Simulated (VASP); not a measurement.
# MoSeS in VASP: single point with PBEsol+D4

Aim: the single point of MoSeS with PBEsol+D4.

Program: VASP 6.6.1. These are calculated values, not measurements. Logs are shortened: lines on timing, memory, paths and dates and some standing lists are left out, and cuts for length are marked.

**1. The cell of the first run**

The cell holds a sheet with vacuum, 3 atoms: a = 3.185 Å, b = 3.185 Å, c = 30.200 Å, α = 90.00°, β = 90.00°, γ = 120.00°.

**2. Single point, PBEsol+D4**

INCAR reads:

```
PREC = Accurate ; ENCUT = 400
EDIFF = 1E-6 ; ISMEAR = 0
SIGMA = 0.03 ; LREAL = False
LASPH = True ; NELM = 120
ALGO = Normal ; ISIF = 2
LWAVE = False ; LCHARG = False
LDIPOL = True ; IDIPOL = 3
DIPOL = 0.5 0.5 0.284 ; GGA = PS
IVDW = 13 ; NBANDS = 20
GGA_COMPAT = False ; NELMDL = -8
```

KPOINTS reads:

```
Automatic mesh
0
Gamma
  12 12 1
```

POSCAR reads:

```
MoSeS
1.0
    3.1854219688      0.0000000000      0.0000000000
   -1.5927109844      2.7586563467      0.0000000000
    0.0000000000      0.0000000000     30.1999999990
S Mo Se
1 1 1
Direct
    0.6666666667      0.3333333333      0.2314825916
    0.3333333333      0.6666666667      0.2820826005
    0.6666666667      0.3333333333      0.3384215629
```

Potentials or basis: VASP PAW PBE potentials, release 64 (S, Mo_sv, Se).

Run with:

```console
cat potpaw_PBE.64/S/POTCAR potpaw_PBE.64/Mo_sv/POTCAR potpaw_PBE.64/Se/POTCAR > POTCAR
mpirun -np 1 vasp_std > vasp.out
```

OUTCAR:

```text
PREC = Accurate
   ENCUT = 400
   EDIFF = 1E-6
   ISMEAR = 0
   LREAL = False
   LASPH = True
   NELM = 120
   ISIF = 2
   GGA = PS
   IVDW = 13
   NELMDL = -8

 ion  position               nearest neighbor table
   1  0.667  0.333  0.231-   2 2.39   2 2.39   2 2.39
   2  0.333  0.667  0.282-   1 2.39   1 2.39   1 2.39   3 2.51   3 2.51   3 2.51
   3  0.667  0.333  0.338-   2 2.51   2 2.51   2 2.51

  LATTYP: Found a hexagonal cell.
 ALAT       =     3.1854219688
 C/A-ratio  =     9.4806905631

  Lattice vectors:

 A1 = (   3.1854219688,   0.0000000000,   0.0000000000)
 A2 = (  -1.5927109844,   2.7586563467,   0.0000000000)
 A3 = (   0.0000000000,   0.0000000000,  30.1999999990)

Analysis of symmetry for initial positions (statically):
=====================================================================
 Subroutine PRICEL returns:
 Original cell was already a primitive cell.

 Routine SETGRP: Setting up the symmetry group for a
 hexagonal supercell.

 Subroutine GETGRP returns: Found  6 space group operations
 (whereof  6 operations were pure point group operations)
 out of a pool of 24 trial point group operations.

The static configuration has the point symmetry C_3v.

Analysis of symmetry for dynamics (positions and initial velocities):
=====================================================================
 Subroutine PRICEL returns:
 Original cell was already a primitive cell.

 Routine SETGRP: Setting up the symmetry group for a
 hexagonal supercell.

 Subroutine GETGRP returns: Found  6 space group operations
 (whereof  6 operations were pure point group operations)
 out of a pool of 24 trial point group operations.

The dynamic configuration has the point symmetry C_3v.

 Subroutine INISYM returns: Found  6 space group operations
 (whereof  6 operations are pure point group operations),
 and found     1 'primitive' translations

----------------------------------------------------------------------------------------

                                     Primitive cell

  volume of cell :     265.3820

  direct lattice vectors                    reciprocal lattice vectors
     3.185421969  0.000000000  0.000000000     0.313930151  0.181247657  0.000000000
    -1.592710984  2.758656347  0.000000000     0.000000000  0.362495315  0.000000000
     0.000000000  0.000000000 30.199999999     0.000000000  0.000000000  0.033112583

  length of vectors
     3.185421969  3.185421969 30.199999999     0.362495314  0.362495315  0.033112583

  position of ions in fractional coordinates (direct lattice)
     0.666666667  0.333333333  0.231482592
     0.333333333  0.666666667  0.282082600
     0.666666667  0.333333333  0.338421563

  ion indices of the primitive-cell ions
   primitive index   ion index
                 1           1
                 2           2
                 3           3

----------------------------------------------------------------------------------------

 KPOINTS: Automatic mesh

Automatic generation of k-mesh.
 Grid dimensions read from file:
 generate k-points for:   12   12    1

 Generating k-lattice:

  Cartesian coordinates                     Fractional coordinates (reciprocal lattice)
     0.026160846  0.015103971  0.000000000     0.083333333  0.000000000  0.000000000
     0.000000000  0.030207943  0.000000000     0.000000000  0.083333333  0.000000000
     0.000000000  0.000000000  0.033112583     0.000000000  0.000000000  1.000000000

  Length of vectors
     0.030207943  0.030207943  0.033112583

  Shift w.r.t. Gamma in fractional coordinates (k-lattice)
     0.000000000  0.000000000  0.000000000

 Subroutine IBZKPT returns following result:
 ===========================================

 Found     19 irreducible k-points:

 Following reciprocal coordinates:
            Coordinates               Weight
  0.000000  0.000000  0.000000      1.000000
  0.083333 -0.000000  0.000000      6.000000
  0.166667 -0.000000  0.000000      6.000000
  0.250000 -0.000000  0.000000      6.000000
  0.333333 -0.000000  0.000000      6.000000
  0.416667 -0.000000  0.000000      6.000000
[... 11 lines left out ...]
  0.333333  0.250000  0.000000     12.000000
  0.333333  0.333333  0.000000      2.000000
   k-points           NKPTS =     19   k-points in BZ     NKDIM =     19   number of bands    NBANDS=     20
   number of dos      NEDOS =    301   number of ions     NIONS =      3
   total plane-waves  NPLWV = 115200
   dimension x,y,z NGX =    24 NGY =   24 NGZ =  200
   dimension x,y,z NGXF=    48 NGYF=   48 NGZF=  400
   ions per type =               1   1   1
   NGX,Y,Z   is equivalent  to a cutoff of  12.53, 12.53, 11.01 a.u.
   NGXF,Y,Z  is equivalent  to a cutoff of  25.05, 25.05, 22.02 a.u.
 SYSTEM =  unknown system
   PREC   = accura    normal or accurate (medium, high low for compatibility)
   ISTART =      0    job   : 0-new  1-cont  2-samecut
   ICHARG =      2    charge: 1-file 2-atom 10-const
   ISPIN  =      1    spin polarized calculation?
   LNONCOLLINEAR =      F non collinear calculations
   LSORBIT =      F    spin-orbit coupling
   LASPH  =      T    aspherical Exc in radial PAW
   ENCUT  =  400.0 eV  29.40 Ry    5.42 a.u.   5.19  5.19 49.25*2*pi/ulx,y,z
   NELM   =    120;   NELMIN=  2; NELMDL= -8     # of ELM steps
   EDIFF  = 0.1E-05   stopping-criterion for ELM
   LREAL  =      F    real-space projection
   EDIFFG = 0.1E-04   stopping-criterion for IOM
   NSW    =      0    number of steps for IOM
   IBRION =     -1    ionic relax: 0-MD 1-quasi-New 2-CG
   NFREE  =      0    steps in history (QN), initial steepest desc. (CG)
   ISIF   =      2    stress and relaxation
   ISYM   =      2    0-nonsym 1-usesym 2-fastsym
   POTIM  = 0.5000    time-step for ionic-motion
   TEBEG  =    0.0;   TEEND  =   0.0 temperature during run
   PSTRESS=    0.0 pullay stress
   NELECT =      26.0000    total number of electrons
   NUPDOWN=      -1.0000    fix difference up-down
   EMIN   =  10.00;   EMAX   =-10.00  energy-range for DOS
   EFERMI =   0.00;   METHOD = LEGACY
   ISMEAR =     0;   SIGMA  =   0.03  broadening in eV -4-tet -1-fermi 0-gaus
   EFERMI_NEDOS =   21; number of points for ismear=-14 and -15
   IALGO  =     38    algorithm
   IMIX   =      4    mixing-type and parameters
     AMIX     =   0.40;   BMIX     =  1.00
     AMIX_MAG =   1.60;   BMIX_MAG =  1.00
  volume/ion in A,a.u.               =      88.46       596.96
  Fermi-wavevector in a.u.,A,eV,Ry     =   0.754702  1.426180  7.749538  0.569575
  Thomas-Fermi vector in A             =   1.852429
   LORBIT       =      0    0 simple, 1 ext, 2 COOP (PROOUT), +10 PAW based schemes
   GGA     = PS    functional components
   LHFCALC =     F    Hartree Fock is set to
   AEXX    =    0.0000 exact exchange contribution
   IVDW    =    13    specifies the selected vdW correction
   LEPSILON=     F    determine dielectric tensor
   LRPA    =     F    only Hartree local field effects (RPA)
 non-spin polarized calculation
 Gauss-broadening in eV      SIGMA  =   0.03
  energy-cutoff  :      400.00
  volume of cell :      265.38
 maximum number of plane-waves:      4859
 NGX is ok and might be reduce to    24
   NGX = 11   NGY = 11   NGZ = 99

 number of electron      26.0000000 magnetization

 dipolmoment           0.000000      0.000000     -0.034368 electrons x Angstroem

 Free energy of the ion-electron system (eV)
  ---------------------------------------------------
  ext. energy  EPLUGINS =         0.00000000
  ---------------------------------------------------
  free energy    TOTEN  =       -22.47686131 eV

  energy without entropy =      -22.47686131  energy(sigma->0) =      -22.47686131

 E-fermi :  -2.9074     XC(G=0):  -2.6536

 val. band max:       -3.0853029161   @ k =   0.3333   0.3333   0.0000
 cond. band min:      -1.3506288167   @ k =   0.1667   0.1667   0.0000
 fundamental gap:      1.7346740994
 Fermi energy:        -2.9074257422

 k-point     1 :       0.0000    0.0000    0.0000
  band No.  band energies     occupation
      1     -63.7281      2.00000
      2     -37.9600      2.00000
      3     -37.6966      2.00000
      4     -37.6966      2.00000
      5     -17.5186      2.00000
      6     -16.1415      2.00000
[... 12 lines left out ...]
     19       2.4117      0.00000
     20       2.5659      0.00000

 k-point     2 :       0.0833   -0.0000    0.0000
  band No.  band energies     occupation
      1     -63.7256      2.00000
      2     -37.9548      2.00000
      3     -37.7224      2.00000
      4     -37.7024      2.00000
      5     -17.4118      2.00000
      6     -16.0884      2.00000
[... 12 lines left out ...]
     19       2.5616      0.00000
     20       2.7225      0.00000

 k-point     3 :       0.1667   -0.0000    0.0000
  band No.  band energies     occupation
      1     -63.7187      2.00000
      2     -37.9404      2.00000
      3     -37.7925      2.00000
      4     -37.7184      2.00000
      5     -17.1060      2.00000
      6     -15.9372      2.00000
[... 12 lines left out ...]
     19       2.9759      0.00000
     20       3.1265      0.00000

 k-point     4 :       0.2500   -0.0000    0.0000
  band No.  band energies     occupation
      1     -63.7092      2.00000
      2     -37.9209      2.00000
      3     -37.8871      2.00000
      4     -37.7402      2.00000
      5     -16.6468      2.00000
      6     -15.7134      2.00000
[... 314 lines left out ...]
 k-point    18 :       0.3333    0.2500    0.0000
  band No.  band energies     occupation
      1     -63.6867      2.00000
      2     -38.0076      2.00000
      3     -37.8923      2.00000
      4     -37.8742      2.00000
      5     -15.2910      2.00000
      6     -15.0217      2.00000
[... 12 lines left out ...]
     19       4.8929      0.00000
     20       5.9990      0.00000

 k-point    19 :       0.3333    0.3333    0.0000
  band No.  band energies     occupation
      1     -63.6854      2.00000
      2     -37.9793      2.00000
      3     -37.9359      2.00000
      4     -37.8715      2.00000
      5     -15.2067      2.00000
      6     -14.9658      2.00000
[... 12 lines left out ...]
     19       4.0986      0.00000
     20       6.3755      0.00000

------------------------ aborting loop because EDIFF is reached ----------------------------------------

 vacuum level on the upper side and lower side of the slab       (xc-potential included)        -0.355         0.338

  DFT-D4 for vdW energy calculation

  Edisp (eV):   -0.54112

  FORCE on cell =-STRESS in cart. coord.  units (eV):
  Direction    XX          YY          ZZ          XY          YZ          ZX
  --------------------------------------------------------------------------------------
  -------------------------------------------------------------------------------------
  Total      -0.04061    -0.04061    -0.02722     0.00000     0.00000     0.00000
  in kB      -0.24520    -0.24520    -0.16435     0.00000     0.00000     0.00000
  external pressure =       -0.22 kB  Pullay stress =        0.00 kB

 VOLUME and BASIS-vectors are now :
 -----------------------------------------------------------------------------
  energy-cutoff  :      400.00
  volume of cell :      265.38
      direct lattice vectors                 reciprocal lattice vectors
     3.185421969  0.000000000  0.000000000     0.313930151  0.181247657  0.000000000
    -1.592710984  2.758656347  0.000000000     0.000000000  0.362495315  0.000000000
     0.000000000  0.000000000 30.199999999     0.000000000  0.000000000  0.033112583

 POSITION                                       TOTAL-FORCE (eV/Angst)
 -----------------------------------------------------------------------------------
      1.59271      0.91955      6.99077        -0.000000     -0.000000     -0.001421
     -0.00000      1.83910      8.51889         0.000000      0.000000     -0.043385
      1.59271      0.91955     10.22033        -0.000000      0.000000      0.044806
 -----------------------------------------------------------------------------------
    total drift:                                0.000000     -0.000000      0.000376

  FREE ENERGIE OF THE ION-ELECTRON SYSTEM (eV)
  ---------------------------------------------------
  free  energy   TOTEN  =       -23.0179805036 eV

  energy  without entropy=      -23.0179805036  energy(sigma->0) =      -23.01798050

 vacuum level on the upper side and lower side of the slab         2.202         2.910
```

Wall time 2.4 min (1 thread of Intel Xeon 8481C, shared host); peak memory 0.34 GiB.

What came out:

```
Free energy                : -23.0180 eV
Largest force              : 0.045 eV/Å
Band gap on the k mesh     : 1.73 eV (least direct gap 1.76 eV)
Dispersion energy per atom : -0.180 eV
```

Forces in eV/Å, atoms in the order of the input:
```
S    0.000  0.000 -0.001
Mo   0.000  0.000 -0.043
Se   0.000  0.000  0.045
```

Caveat: the PAW data sets were made with another functional, which shifts forces and pressure a little.
